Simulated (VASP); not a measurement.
Here is the system:

```
AlRu
1.0
    2.99000     0.00000     0.00000
    0.00000     2.99000     0.00000
    0.00000     0.00000     2.99000
Al Ru
1 1
Direct
  0.49687   0.50332   0.49730
  0.00313   0.99668   0.00270
```

Method: PBE GGA, VASP's PBE PAW potentials (set 64) (plane waves; VASP). Settings: 300 eV cut-off, 9×9×9 Γ-centred mesh shifted by (0.5, 0.5, 0.5), Gaussian smearing of 0.14 eV, potentials Al Ru_pv.

At this cut-off the stress carries a Pulay error, which pulls relaxed volumes low.

Task: Which forces act on the atoms, in eV/Å?

Result: 
```
atom      Fx      Fy      Fz
----  ------  ------  ------
Al1    0.148  -0.157   0.128
Ru2   -0.148   0.157  -0.128
```

Task: Give the stress tensor in GPa (positive for a compressed cell).

Result: 
```
 2.64  -0.06   0.05
-0.06   2.63  -0.05
 0.05  -0.05   2.64
```
The pressure is its mean diagonal, 2.64 GPa.

The structure is a typed RuAl crystal. The cell was not relaxed at this level, atoms are displaced from their ideal sites. The electron count is odd and the run is not spin-polarised, which forces a metal.
